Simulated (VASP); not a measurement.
A periodic (001) film of SiC (zinc blende) under uniaxial in-plane strain, normal axis and ions relaxed with LDA. Gaps from mBJ in VASP (PAW), over mesh and path in the film cell's folded zone.

| strain (%) | gap (eV) |
|---|---|
| -1 | 2.230 |
| +1 | 2.224 |

Problem. Take the line through the two rows and predict the gap at -2 %.

Solution. The slope is -0.003 eV per cent, which gives 2.227 + (-0.003)(-2) = 2.23 eV. The run gave 2.12 eV, -0.12 eV from the line, so the dependence isn't linear over this range; another valley or band may have taken over.

The compound is SiC in the zinc blende structure.
